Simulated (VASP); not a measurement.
Calculation: PBE GGA, VASP's PBE PAW potentials (set 64) (plane waves; VASP).

VASP ran on this input.

**KPOINTS**
```
Automatic mesh
0
Gamma
14 14 14
0 0 0
```

File POSCAR:
```
Au
1
    0.0000000000     2.0117210000     2.0214100000
    2.0709820000     0.0000000000     2.0214100000
    2.0709820000     2.0117210000     0.0000000000
Au
1
Direct
  0.0000000000   0.0000000000   0.0000000000
```

### INCAR
```
SYSTEM = Au
GGA = PE   ! PBE
LASPH = .TRUE.
NELECT = 11.5
PREC = Accurate
ENCUT = 400
EDIFF = 1E-6   ! SCF stop (eV)
SIGMA = 0.05
LCHARG = .FALSE.
NELM = 100   ! most electronic steps
LMAXMIX = 6   ! l cut-off of mixed one-centre charges
LREAL = .FALSE.
ALGO = Normal   ! blocked Davidson
ISMEAR = 0   ! Gaussian
LWAVE = .FALSE.
ISIF = 2   ! forces and stress, cell fixed
```

POTCAR, in this order: Au (PBE.64 set). Program: vasp_std.

The cell holds half an electron more than neutral gold, with a uniform compensating background, so its energy and pressure depend on how that background is treated and are not those of real gold. Unless said otherwise, spin-orbit coupling is left out, though it shifts the bands of the heavy elements here.

Problem. What does the run give for the energy per atom (σ→0), pressure, band gap (on the k-mesh)?

Solution. 
```
Property                                                     Value
------------------------  ----------------------------------------
energy per atom (σ→0)                                2.098 eV/atom
band gap (on the k-mesh)  none (metal, semimetal or under 0.01 eV)
pressure                                                 96.25 GPa
```

File OSZICAR:
```
...
DAV:   6     0.204375991139E+01   -0.63902E-01   -0.55900E-02  8848   0.284E+00    0.764E+00
DAV:   7     0.208446970208E+01    0.40710E-01   -0.32856E-01  8730   0.566E+00    0.125E+00
DAV:   8     0.206289361780E+01   -0.21576E-01   -0.24756E-02  9180   0.157E+00    0.175E+00
DAV:   9     0.209802826476E+01    0.35135E-01   -0.16628E-01  8738   0.410E+00    0.749E-02
DAV:  10     0.209797049796E+01   -0.57767E-04   -0.58756E-04  9008   0.286E-01    0.332E-02
DAV:  11     0.209799476883E+01    0.24271E-04   -0.10561E-04  9142   0.103E-01    0.106E-02
DAV:  12     0.209799433017E+01   -0.43866E-06   -0.55833E-07  5006   0.825E-03
   1 F= 0.20979943E+01 E0= 0.20980660E+01  d E =-.143289E-03
```

The crystal is fcc Au, slightly strained to a face-centred orthorhombic cell. The cell was not relaxed at this level. The run is one of a series of settings (ISMEAR = 0, NELECT = 11.5, SIGMA = 0.05 against the base run), some of them coarse on purpose.
